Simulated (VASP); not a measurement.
Level of theory: PBEsol GGA, VASP's PBE PAW potentials (set 64) (plane waves; VASP 6.6.1).

VASP input:

POSCAR:
```
MgSe
1
    0.0000000000     2.7300000000     2.7300000000
    2.7300000000     0.0000000000     2.7300000000
    2.7300000000     2.7300000000     0.0000000000
Mg Se
1 1
Direct
  0.0000000000   0.0000000000   0.0000000000
  0.5000000000   0.5000000000   0.5000000000
```

KPOINTS:
```
Automatic mesh
0
Gamma
8 8 8
0 0 0
```

INCAR:
```
SYSTEM = MgSe
PREC = Accurate; ENCUT = 400; LREAL = .False.
LASPH = .True.
EDIFF = 1E-6; NELM = 100; ALGO = Normal
LMAXMIX = 4
ISMEAR = 0; SIGMA = 0.05
GGA = PS
IBRION = 2; NSW = 60; ISIF = 3
EDIFFG = -0.01
LWAVE = .False.; LCHARG = .False.
```

POTCAR, in this order: Mg Se (PBE.64 set). Program: vasp_std.

What VASP printed:

### OSZICAR
```
       N       E                     dE             d eps       ncg     rms          rms(c)
DAV:   1     0.179995822811E+02    0.18000E+02   -0.30309E+03   480   0.639E+02
DAV:   2    -0.773638692118E+01   -0.25736E+02   -0.24203E+02   656   0.913E+01
DAV:   3    -0.840443018315E+01   -0.66804E+00   -0.66804E+00   496   0.209E+01
DAV:   4    -0.840694640279E+01   -0.25162E-02   -0.25162E-02   816   0.150E+00
DAV:   5    -0.840694773299E+01   -0.13302E-05   -0.13302E-05   512   0.248E-02    0.292E+00
DAV:   6    -0.815350141530E+01    0.25345E+00   -0.52266E-01   496   0.333E+00    0.184E+00
DAV:   7    -0.810741333945E+01    0.46088E-01   -0.21181E-01   592   0.222E+00    0.880E-01
DAV:   8    -0.810506163427E+01    0.23517E-02   -0.72933E-03   520   0.586E-01    0.194E-01
DAV:   9    -0.810502631176E+01    0.35323E-04   -0.11650E-04   632   0.773E-02    0.120E-01
DAV:  10    -0.810502333496E+01    0.29768E-05   -0.10646E-04   560   0.519E-02    0.211E-02
DAV:  11    -0.810502164665E+01    0.16883E-05   -0.72235E-06   552   0.147E-02    0.625E-03
DAV:  12    -0.810502168634E+01   -0.39694E-07   -0.36072E-07   256   0.395E-03
   1 F= -.81050217E+01 E0= -.81050217E+01  d E =-.810502E+01
       N       E                     dE             d eps       ncg     rms          rms(c)
DAV:   1    -0.810707998492E+01   -0.20583E-02   -0.35204E-02   536   0.113E+00    0.221E-01
DAV:   2    -0.810561481033E+01    0.14652E-02   -0.34938E-03   480   0.311E-01    0.740E-02
DAV:   3    -0.810539606597E+01    0.21874E-03   -0.11541E-03   520   0.176E-01    0.425E-02
DAV:   4    -0.810539307405E+01    0.29919E-05   -0.11166E-05   504   0.265E-02    0.238E-02
DAV:   5    -0.810539242551E+01    0.64854E-06   -0.31106E-06   496   0.130E-02
   2 F= -.81053924E+01 E0= -.81053924E+01  d E =-.370739E-03
       N       E                     dE             d eps       ncg     rms          rms(c)
DAV:   1    -0.810544956611E+01   -0.56492E-04   -0.88194E-04   536   0.179E-01    0.364E-02
DAV:   2    -0.810541154907E+01    0.38017E-04   -0.90110E-05   480   0.498E-02    0.124E-02
DAV:   3    -0.810540557135E+01    0.59777E-05   -0.29697E-05   520   0.283E-02    0.635E-03
DAV:   4    -0.810540530478E+01    0.26657E-06   -0.27450E-07   288   0.422E-03
   3 F= -.81054053E+01 E0= -.81054053E+01  d E =-.383618E-03
```

### OUTCAR
```
------------------------ aborting loop because EDIFF is reached ----------------------------------------
  FORCE on cell =-STRESS in cart. coord.  units (eV):
  Direction    XX          YY          ZZ          XY          YZ          ZX
  --------------------------------------------------------------------------------------
  Total        0.0008530      0.0008530      0.0008530      0.0000000      0.0000000     -0.0000000
  in kB        0.0338152      0.0338152      0.0338152      0.0000000      0.0000000     -0.0000000
  external PRESSURE =       0.0338152 kB  Pullay stress =       0.0000000 kB
  volume of cell :       40.42
      direct lattice vectors                 reciprocal lattice vectors
    -0.000000000  2.723822452  2.723822452    -0.183565562  0.183565562  0.183565562
     2.723822452 -0.000000000  2.723822452     0.183565562 -0.183565562  0.183565562
     2.723822452  2.723822452 -0.000000000     0.183565562  0.183565562 -0.183565562
 POSITION                                       TOTAL-FORCE (eV/Angst)
 -----------------------------------------------------------------------------------
      0.00000      0.00000     -0.00000         0.000000      0.000000     -0.000000
      2.72382      2.72382      2.72382        -0.000000     -0.000000      0.000000
 -----------------------------------------------------------------------------------
    total drift:                                0.000000      0.000000      0.000000
  FREE ENERGIE OF THE ION-ELECTRON SYSTEM (eV)
  ---------------------------------------------------
  free  energy   TOTEN  =        -8.1054053048 eV

  energy  without entropy=       -8.1054053048  energy(sigma->0) =       -8.10540530

 reached required accuracy - stopping structural energy minimisation
```
(Selected blocks of OUTCAR.)

**CONTCAR**
```
MgSe
   1.00000000000000
    -0.0000000000000000    2.7238224523866803    2.7238224523866803
     2.7238224523866803   -0.0000000000000000    2.7238224523866803
     2.7238224523866803    2.7238224523866803   -0.0000000000000000
  Mg              Se
     1     1
Direct
     0.0000000000000000    0.0000000000000000    0.0000000000000000
     0.5000000000000000    0.5000000000000000    0.5000000000000000
```

**OUTCAR**
```
 val. band max:        3.1596620304   @ k =   0.0000   0.0000   0.0000

 cond. band min:       4.9246745960   @ k =   0.5000   0.5000   0.0000


 Fermi energy:         3.3837921686

 k-point     1 :       0.0000    0.0000    0.0000
  band No.  band energies     occupation
      1      -9.8223      2.00000
      2       3.1597      2.00000
      3       3.1597      2.00000
      4       3.1597      2.00000
      5       5.6723      0.00000
      6      10.4916      0.00000
      7      10.4916      0.00000
      8      10.4916      0.00000

 k-point     2 :       0.1250    0.0000    0.0000
  band No.  band energies     occupation
      1      -9.6882      2.00000
      2       1.9177      2.00000
      3       3.0566      2.00000
      4       3.0566      2.00000
      5       6.6493      0.00000
      6      10.1686      0.00000
      7      10.7222      0.00000
      8      10.7222      0.00000

 k-point     3 :       0.2500    0.0000    0.0000
  band No.  band energies     occupation
      1      -9.3287      2.00000
      2       0.1052      2.00000
      3       2.8342      2.00000
      4       2.8342      2.00000
      5       7.1858      0.00000
      6      10.1752      0.00000
      7      10.1752      0.00000
      8      10.8709      0.00000

 k-point     4 :       0.3750    0.0000    0.0000
  band No.  band energies     occupation
      1      -8.8979      2.00000
      2      -1.2991      2.00000
      3       2.6406      2.00000
      4       2.6406      2.00000
      5       6.9844      0.00000
      6       9.4592      0.00000
      7       9.4592      0.00000
      8      11.8535      0.00000

 k-point     5 :       0.5000    0.0000    0.0000
  band No.  band energies     occupation
      1      -8.6887      2.00000
      2      -1.8453      2.00000
      3       2.5671      2.00000
      4       2.5671      2.00000
      5       6.8679      0.00000
      6       9.2037      0.00000
      7       9.2037      0.00000
...
```

The compound is MgSe in the rock salt structure. This run relaxes it. Symmetry was kept, so distortions that lower it aren't found.
